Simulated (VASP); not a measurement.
Output of a VASP run:

### OSZICAR
```
...
DAV:   7    -0.446237506162E+02   -0.10165E+00   -0.63495E-01  2388   0.112E+01    0.140E+00
DAV:   8    -0.442133616392E+02    0.41039E+00   -0.43748E-01  3016   0.104E+01    0.102E+00
DAV:   9    -0.445409229143E+02   -0.32756E+00   -0.45227E-01  2588   0.925E+00    0.649E-01
DAV:  10    -0.445398256948E+02    0.10972E-02   -0.72444E-02  2332   0.356E+00    0.326E-01
DAV:  11    -0.445382229728E+02    0.16027E-02   -0.37317E-02  3212   0.215E+00    0.315E-01
DAV:  12    -0.445387531034E+02   -0.53013E-03   -0.60766E-03  2744   0.117E+00    0.155E-01
DAV:  13    -0.445386433653E+02    0.10974E-03   -0.13707E-03  2472   0.531E-01    0.298E-02
DAV:  14    -0.445386724830E+02   -0.29118E-04   -0.10751E-03  2476   0.424E-01    0.454E-02
DAV:  15    -0.445385697291E+02    0.10275E-03   -0.16002E-04  2748   0.182E-01    0.272E-02
DAV:  16    -0.445385677999E+02    0.19293E-05   -0.89167E-06  3048   0.278E-02    0.239E-02
DAV:  17    -0.445385575585E+02    0.10241E-04   -0.21531E-05  2228   0.632E-02    0.153E-02
DAV:  18    -0.445385434514E+02    0.14107E-04   -0.31210E-05  2716   0.519E-02    0.444E-03
DAV:  19    -0.445385427215E+02    0.72984E-06   -0.26170E-06  1872   0.239E-02
   1 F= -.44538543E+02 E0= -.44538506E+02  d E =-.445385E+02
       N       E                     dE             d eps       ncg     rms          rms(c)
DAV:   1    -0.445409854039E+02   -0.24420E-02   -0.10641E-01  2068   0.540E+00    0.426E-01
DAV:   2    -0.445384347748E+02    0.25506E-02   -0.94789E-03  2496   0.151E+00    0.159E-01
DAV:   3    -0.445381174620E+02    0.31731E-03   -0.21568E-03  3144   0.601E-01    0.529E-02
DAV:   4    -0.445381456352E+02   -0.28173E-04   -0.54114E-04  2476   0.304E-01    0.394E-02
DAV:   5    -0.445382021220E+02   -0.56487E-04   -0.19623E-04  3332   0.139E-01    0.293E-02
DAV:   6    -0.445382471750E+02   -0.45053E-04   -0.11607E-04  3440   0.131E-01    0.183E-02
DAV:   7    -0.445382742683E+02   -0.27093E-04   -0.99999E-05  3156   0.116E-01    0.126E-02
DAV:   8    -0.445382711978E+02    0.30705E-05   -0.16115E-05  2972   0.637E-02    0.415E-03
DAV:   9    -0.445382683831E+02    0.28148E-05   -0.16620E-06  1520   0.177E-02    0.118E-03
DAV:  10    -0.445382700147E+02   -0.16316E-05   -0.44202E-07  1108   0.104E-02    0.752E-04
DAV:  11    -0.445382700771E+02   -0.62455E-07   -0.86427E-08  1064   0.448E-03
   2 F= -.44538270E+02 E0= -.44538231E+02  d E =0.272644E-03
       N       E                     dE             d eps       ncg     rms          rms(c)
DAV:   1    -0.445400529993E+02   -0.17830E-02   -0.60197E-02  2060   0.406E+00    0.324E-01
DAV:   2    -0.445388194785E+02    0.12335E-02   -0.52707E-03  2484   0.113E+00    0.120E-01
DAV:   3    -0.445386265237E+02    0.19295E-03   -0.12218E-03  3164   0.452E-01    0.411E-02
DAV:   4    -0.445385595835E+02    0.66940E-04   -0.30854E-04  2496   0.226E-01    0.300E-02
DAV:   5    -0.445385924705E+02   -0.32887E-04   -0.10584E-04  3384   0.101E-01    0.224E-02
DAV:   6    -0.445385696161E+02    0.22854E-04   -0.69565E-05  3444   0.102E-01    0.139E-02
DAV:   7    -0.445385826904E+02   -0.13074E-04   -0.56312E-05  3168   0.881E-02    0.927E-03
DAV:   8    -0.445385770738E+02    0.56165E-05   -0.82723E-06  2868   0.455E-02    0.301E-03
DAV:   9    -0.445385795359E+02   -0.24620E-05   -0.76358E-07  1128   0.132E-02    0.906E-04
DAV:  10    -0.445385782405E+02    0.12953E-05   -0.25421E-07  1072   0.809E-03    0.475E-04
DAV:  11    -0.445385783093E+02   -0.68719E-07   -0.92578E-08  1060   0.360E-03
   3 F= -.44538578E+02 E0= -.44538541E+02  d E =-.355877E-04
```

OUTCAR:
```
------------------------ aborting loop because EDIFF is reached ----------------------------------------
  FORCE on cell =-STRESS in cart. coord.  units (eV):
  Direction    XX          YY          ZZ          XY          YZ          ZX
  --------------------------------------------------------------------------------------
  Total        0.0148503      0.0148503      0.0148503      0.0000000     -0.0000000      0.0000000
  in kB        1.0642416      1.0642416      1.0642416      0.0000000     -0.0000000      0.0000000
  external PRESSURE =       1.0642416 kB  Pullay stress =       0.0000000 kB
  volume of cell :       22.36
      direct lattice vectors                 reciprocal lattice vectors
    -0.000000000  2.235932307  2.235932307    -0.223620366  0.223620366  0.223620366
     2.235932307  0.000000000  2.235932307     0.223620366 -0.223620366  0.223620366
     2.235932307  2.235932307 -0.000000000     0.223620366  0.223620366 -0.223620366
 POSITION                                       TOTAL-FORCE (eV/Angst)
 -----------------------------------------------------------------------------------
      0.00000      0.00000      0.00000        -0.000000      0.000000     -0.000000
      2.23593      2.23593      2.23593         0.000000     -0.000000      0.000000
 -----------------------------------------------------------------------------------
    total drift:                                0.000000     -0.000000     -0.000000
  FREE ENERGIE OF THE ION-ELECTRON SYSTEM (eV)
  ---------------------------------------------------
  free  energy   TOTEN  =       -44.5385783093 eV

  energy  without entropy=      -44.5384671913  energy(sigma->0) =      -44.53854127

 reached required accuracy - stopping structural energy minimisation
```
(Selected blocks of OUTCAR.)

**POSCAR**
```
NbC
1
    0.0000000000     2.2350000000     2.2350000000
    2.2350000000     0.0000000000     2.2350000000
    2.2350000000     2.2350000000     0.0000000000
Nb C
1 1
Direct
  0.0000000000   0.0000000000   0.0000000000
  0.5000000000   0.5000000000   0.5000000000
```

Write an INCAR and KPOINTS that could have produced this output.

This is not unique; one that fits is the input of the run itself, SCAN meta-GGA, plane waves, VASP's PBE PAW potentials (set 64).

KPOINTS:
```
kpoints
0
G
13 13 13
0 0 0
```

**INCAR**
```
SYSTEM = NbC
PREC = Accurate; ENCUT = 520; LREAL = .FALSE.
LASPH = .TRUE.
EDIFF = 1E-6; NELM = 100; ALGO = Normal
LMAXMIX = 4; LMIXTAU = .TRUE.
ISMEAR = 1; SIGMA = 0.1
METAGGA = SCAN
IBRION = 2; NSW = 60; ISIF = 3
EDIFFG = -0.01
LWAVE = .FALSE.; LCHARG = .FALSE.
```

POTCAR, in this order: Nb_sv C (PBE.64 set). Program: vasp_std.

The compound is NbC in the rock salt structure. This run relaxes it. Symmetry was kept, so distortions that lower it aren't found. The electron count is odd and the run is not spin-polarised, which forces a metal.
